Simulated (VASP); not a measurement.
Output of a VASP run:

**OUTCAR**
```
 ion  position               nearest neighbor table
   1  0.000  0.000  0.000-   2 2.46   2 2.46   2 2.46   2 2.46   2 2.46   2 2.46
   2  0.500  0.500  0.500-   1 2.46   1 2.46   1 2.46   1 2.46   1 2.46   1 2.46
  LATTYP: Found a face centered cubic cell.
 ALAT       =     4.9107010336
 Subroutine PRICEL returns:
 Original cell was already a primitive cell.
 Subroutine GETGRP returns: Found 48 space group operations
The static configuration has the point symmetry O_h .
The dynamic configuration has the point symmetry O_h .
 Subroutine INISYM returns: Found 48 space group operations
 Subroutine IBZKPT returns following result:
 Found     29 irreducible k-points:

 Following reciprocal coordinates:
            Coordinates               Weight
  0.000000  0.000000  0.000000      1.000000
  0.125000  0.000000  0.000000      8.000000
  0.250000  0.000000  0.000000      8.000000
  0.375000  0.000000  0.000000      8.000000
  0.500000  0.000000  0.000000      4.000000
  0.125000  0.125000  0.000000      6.000000
  0.250000  0.125000  0.000000     24.000000
  0.375000  0.125000  0.000000     24.000000
  0.500000  0.125000  0.000000     24.000000
 -0.375000  0.125000  0.000000     24.000000
 -0.250000  0.125000  0.000000     24.000000
 -0.125000  0.125000  0.000000     12.000000
  0.250000  0.250000  0.000000      6.000000
  0.375000  0.250000  0.000000     24.000000
  0.500000  0.250000  0.000000     24.000000
 -0.375000  0.250000  0.000000     24.000000
 -0.250000  0.250000  0.000000     12.000000
  0.375000  0.375000  0.000000      6.000000
  0.500000  0.375000  0.000000     24.000000
 -0.375000  0.375000  0.000000     12.000000
  0.500000  0.500000  0.000000      3.000000
  0.375000  0.250000  0.125000     24.000000
  0.500000  0.250000  0.125000     48.000000
 -0.375000  0.250000  0.125000     24.000000
  0.500000  0.375000  0.125000     24.000000
 -0.375000  0.375000  0.125000     48.000000
 -0.250000  0.375000  0.125000     24.000000
 -0.375000  0.500000  0.125000     12.000000
 -0.250000  0.500000  0.250000      6.000000
   k-points           NKPTS =     29   k-points in BZ     NKDIM =     29   number of bands    NBANDS=     11
   number of dos      NEDOS =    301   number of ions     NIONS =      2
   total plane-waves  NPLWV =  21952
   dimension x,y,z NGX =    28 NGY =   28 NGZ =   28
   dimension x,y,z NGXF=    56 NGYF=   56 NGZF=   56
   ions per type =               1   1
   PREC   = accura    normal or accurate (medium, high low for compatibility)
   ISTART =      0    job   : 0-new  1-cont  2-samecut
   ICHARG =      2    charge: 1-file 2-atom 10-const
   ISPIN  =      1    spin polarized calculation?
   LNONCOLLINEAR =      F non collinear calculations
   LSORBIT =      F    spin-orbit coupling
   INIWAV =      1    electr: 0-lowe 1-rand  2-diag
   ENCUT  =  600.0 eV  44.10 Ry    6.64 a.u.   6.94  6.94  6.94*2*pi/ulx,y,z
   NELM   =    100;   NELMIN=  2; NELMDL= -5     # of ELM steps
   EDIFF  = 0.1E-06   stopping-criterion for ELM
   LREAL  =      F    real-space projection
   NLSPLINE    = F    spline interpolate recip. space projectors
   LMAXMIX     =    6 max onsite mixed and CHGCAR
   VOSKOWN=      0    Vosko Wilk Nusair interpolation
   EDIFFG = 0.1E-05   stopping-criterion for IOM
   NSW    =      0    number of steps for IOM
   NBLOCK =      1;   KBLOCK =      1    inner block; outer block
   IBRION =     -1    ionic relax: 0-MD 1-quasi-New 2-CG
   NFREE  =      0    steps in history (QN), initial steepest desc. (CG)
   ISIF   =      2    stress and relaxation
   ISYM   =      2    0-nonsym 1-usesym 2-fastsym
   TEIN   =    0.0    initial temperature
   TEBEG  =    0.0;   TEEND  =   0.0 temperature during run
   SMASS  =  -3.00    Nose mass-parameter (am)
   PSTRESS=    0.0 pullay stress
   NELECT =      14.0000    total number of electrons
   EFERMI =   0.00;   METHOD = LEGACY
   ISMEAR =     0;   SIGMA  =   0.05  broadening in eV -4-tet -1-fermi 0-gaus
   IALGO  =     38    algorithm
...
```

### OSZICAR
```
       N       E                     dE             d eps       ncg     rms          rms(c)
DAV:   1     0.798664751691E+02    0.79866E+02   -0.68458E+03   654   0.140E+03
DAV:   2    -0.346453073944E+02   -0.11451E+03   -0.10938E+03   915   0.358E+02
DAV:   3    -0.445447904136E+02   -0.98995E+01   -0.94254E+01  1006   0.105E+02
DAV:   4    -0.447203728294E+02   -0.17558E+00   -0.17505E+00  1032   0.126E+01
DAV:   5    -0.447216191295E+02   -0.12463E-02   -0.12461E-02   943   0.756E-01    0.193E+01
DAV:   6    -0.400855074579E+02    0.46361E+01   -0.79530E+00   991   0.291E+01    0.163E+01
DAV:   7    -0.400380812887E+02    0.47426E-01   -0.37862E-01   858   0.784E+00    0.976E+00
DAV:   8    -0.409721420214E+02   -0.93406E+00   -0.58442E-01   887   0.105E+01    0.103E+00
DAV:   9    -0.401820813414E+02    0.79006E+00   -0.27923E-01   889   0.808E+00    0.454E-01
DAV:  10    -0.402655825509E+02   -0.83501E-01   -0.94527E-02   977   0.362E+00    0.676E-01
DAV:  11    -0.402306305612E+02    0.34952E-01   -0.44789E-02   944   0.252E+00    0.335E-01
DAV:  12    -0.402267881357E+02    0.38424E-02   -0.63342E-03   731   0.108E+00    0.457E-02
DAV:  13    -0.402274811985E+02   -0.69306E-03   -0.19073E-03   854   0.494E-01    0.122E-01
DAV:  14    -0.402278118580E+02   -0.33066E-03   -0.63889E-05   913   0.993E-02    0.104E-01
DAV:  15    -0.402281457216E+02   -0.33386E-03   -0.36997E-04   936   0.179E-01    0.112E-02
DAV:  16    -0.402282347561E+02   -0.89035E-04   -0.63107E-05   932   0.104E-01    0.382E-03
DAV:  17    -0.402282343321E+02    0.42401E-06   -0.50281E-07   763   0.914E-03    0.384E-03
DAV:  18    -0.402282347404E+02   -0.40826E-06   -0.10307E-08   467   0.168E-03    0.360E-03
DAV:  19    -0.402282392234E+02   -0.44830E-05   -0.90401E-07   841   0.151E-02    0.103E-02
DAV:  20    -0.402282404505E+02   -0.12271E-05   -0.54392E-07   944   0.101E-02    0.810E-03
DAV:  21    -0.402282405527E+02   -0.10222E-06   -0.14975E-07   612   0.542E-03    0.661E-03
DAV:  22    -0.402282400786E+02    0.47409E-06   -0.43466E-08   364   0.301E-03    0.361E-03
DAV:  23    -0.402282396983E+02    0.38033E-06   -0.22647E-08   364   0.285E-03    0.245E-03
DAV:  24    -0.402282393208E+02    0.37754E-06   -0.36007E-08   364   0.274E-03    0.574E-04
DAV:  25    -0.402282392547E+02    0.66034E-07   -0.14473E-08   364   0.253E-03
   1 F= -.40228239E+02 E0= -.40228239E+02  d E =-.359250E-11
```

### OUTCAR
```
------------------------ aborting loop because EDIFF is reached ----------------------------------------
  FORCE on cell =-STRESS in cart. coord.  units (eV):
  Direction    XX          YY          ZZ          XY          YZ          ZX
  --------------------------------------------------------------------------------------
  Total        0.3195171      0.3195171      0.3195171     -0.0000000     -0.0000000      0.0000000
  in kB       17.2915617     17.2915617     17.2915617     -0.0000000     -0.0000000      0.0000000
  external PRESSURE =      17.2915617 kB  Pullay stress =       0.0000000 kB
  volume of cell :       29.61
      direct lattice vectors                 reciprocal lattice vectors
     0.000000000  2.455350517  2.455350517    -0.203636913  0.203636913  0.203636913
     2.455350517  0.000000000  2.455350517     0.203636913 -0.203636913  0.203636913
     2.455350517  2.455350517  0.000000000     0.203636913  0.203636913 -0.203636913
 POSITION                                       TOTAL-FORCE (eV/Angst)
 -----------------------------------------------------------------------------------
      0.00000      0.00000      0.00000         0.000000      0.000000      0.000000
      2.45535      2.45535      2.45535        -0.000000     -0.000000     -0.000000
 -----------------------------------------------------------------------------------
    total drift:                                0.000000      0.000000      0.000000
  FREE ENERGIE OF THE ION-ELECTRON SYSTEM (eV)
  ---------------------------------------------------
  free  energy   TOTEN  =       -40.2282392547 eV

  energy  without entropy=      -40.2282392547  energy(sigma->0) =      -40.22823925
```
(Selected blocks of OUTCAR.)

File POSCAR:
```
EuO
1
    0.0000000000     2.4553505168     2.4553505168
    2.4553505168     0.0000000000     2.4553505168
    2.4553505168     2.4553505168     0.0000000000
Eu O
1 1
Direct
  0.0000000000   0.0000000000   0.0000000000
  0.5000000000   0.5000000000   0.5000000000
```

### Question
Reconstruct the remaining input files.

### Answer
This is not unique; one that fits is the input of the run itself, r2SCAN meta-GGA, plane waves, VASP's PBE PAW potentials (set 64).

INCAR:
```
! general
SYSTEM  = EuO
PREC    = Accurate
ENCUT   = 600   ! plane-wave cut-off (eV)
LREAL   = .FALSE.
LASPH   = .TRUE.

! electronic loop
EDIFF   = 1E-7   ! SCF stop (eV)
NELM    = 100   ! most electronic steps
ALGO    = Normal
LMAXMIX = 6   ! l cut-off of mixed one-centre charges
LMIXTAU = .TRUE.

! smearing
ISMEAR  = 0   ! Gaussian
SIGMA   = 0.05

! functional
METAGGA = R2SCAN

! ions
ISIF    = 2

! output
LWAVE   = .FALSE.
LCHARG  = .FALSE.
```

### KPOINTS
```
Automatic mesh
0
Gamma
8 8 8
0 0 0
```

POTCAR, in this order: Eu_2 O (PBE.64 set). Program: vasp_std.

The 4f electrons are frozen in the core of the lanthanide potential, so 4f levels, which can set the real gap, and their magnetism are missing.

The compound is EuO in the rock salt structure. This cell was strained or had an atom moved on purpose.
